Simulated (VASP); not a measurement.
A slab of Si (24 atoms) lies on a slab of Al (28 atoms), which is strained to the upper slab's lattice; vacuum lies outside, and all atoms relax. 2 lateral placings were started. The work of adhesion counts from the two slabs relaxed apart at the same lateral lattice; bare or polar faces keep loose bonds or charge there, which raises it. The lone Si slab kept flat, unreconstructed faces, while in the contact its outer face buckles; the energy gained by this buckling counts into the work of adhesion too. Calculation: PBE GGA, VASP's PBE PAW potentials (set 64) (plane waves; VASP). Run with PREC = Normal, LREAL = Auto, 350 eV cut-off, 4×4×1 Γ-centred mesh, first-order Methfessel-Paxton smearing of 0.10 eV, potentials Al Si.

The placing of lowest energy ends as:

```xyz
52
Lattice="7.6806 0.0000 0.0000 -3.8403 6.6516 0.0000 0.0000 0.0000 31.2699" Properties=species:S:1:pos:R:3 pbc="T T T"
Al     0.0000     0.0000     7.4770
Al     1.6393     0.3350     9.8095
Al     0.5387     1.5699    12.0731
Al     0.0000     0.0000    14.4393
Al    -0.5613     2.8702     7.4818
Al     1.0907     3.1659     9.8233
Al     0.0000     4.4344    12.0814
Al    -0.5450     2.8754    14.4206
Al    -1.0740     5.7026     7.4818
Al     0.5532     6.0132     9.8233
Al     3.2613     0.6224    12.0555
Al    -1.0776     5.6859    14.4206
Al     2.1857     1.8898     7.4804
Al     3.8403     2.2172     9.8274
Al     2.7486     3.5160    12.0555
Al     2.2157     1.9570    14.3577
Al     1.6353     4.7304     7.4818
Al     3.3107     5.0644     9.8095
Al     2.2113     6.3331    12.0731
Al     1.6226     4.7419    14.4206
Al     4.9511     0.9480     7.4804
Al     6.5708     1.2522     9.8095
Al     5.5110     2.5132    12.0555
Al     4.8779     0.9404    14.3577
Al     4.3841     3.8138     7.4804
Al    -1.6438     4.1241     9.8233
Al    -2.7500     5.4001    12.0731
Al     4.4272     3.7542    14.3577
Si     3.8403     2.2172    17.6313
Si     1.9287     1.1383    16.7372
Si     1.9055     3.3233    20.7412
Si     3.8403     2.2172    19.9941
Si     1.8940     1.0944    23.9377
Si     1.9927     3.2834    23.1494
Si     1.9302     5.5271    17.5549
Si     0.0000     4.4344    16.6618
Si     0.0095     6.6401    20.7412
Si     1.9282     5.5351    19.9477
Si     0.0000     4.4344    23.3101
Si     3.8408     0.0841    23.1494
Si    -0.0188     2.2165    17.5549
Si     5.7304     1.1011    16.7372
Si    -1.9149     3.3397    20.7412
Si    -0.0108     2.2141    19.9477
Si     5.7858     1.0931    23.9377
Si     5.6874     3.2841    23.1494
Si    -1.9114     5.5597    17.5549
Si     3.8618     4.4122    16.7372
Si     0.0000     0.0000    20.7464
Si    -1.9174     5.5539    19.9477
Si     3.8411     4.4642    23.9377
Si     0.0000     0.0000    23.1444
```

Task: Give the work of adhesion of this placing, and how much the placing matters.

Result: 1.63 J/m²; the other placings bind by up to 0.01 J/m² less. This is a chemically bonded contact.
```json
[
 {"placing": "1", "work of adhesion (J/m²)": "1.62", "distance between the slabs (Å)": "2.18", "work function on the Si side (eV)": "4.84", "on the Al side (eV)": "4.09"},
 {"placing": "2", "work of adhesion (J/m²)": "1.63", "distance between the slabs (Å)": "2.22", "work function on the Si side (eV)": "4.82", "on the Al side (eV)": "4.07"}
]
```

Runs of the series that failed, ran out of time, didn't relax or are held back are left out.
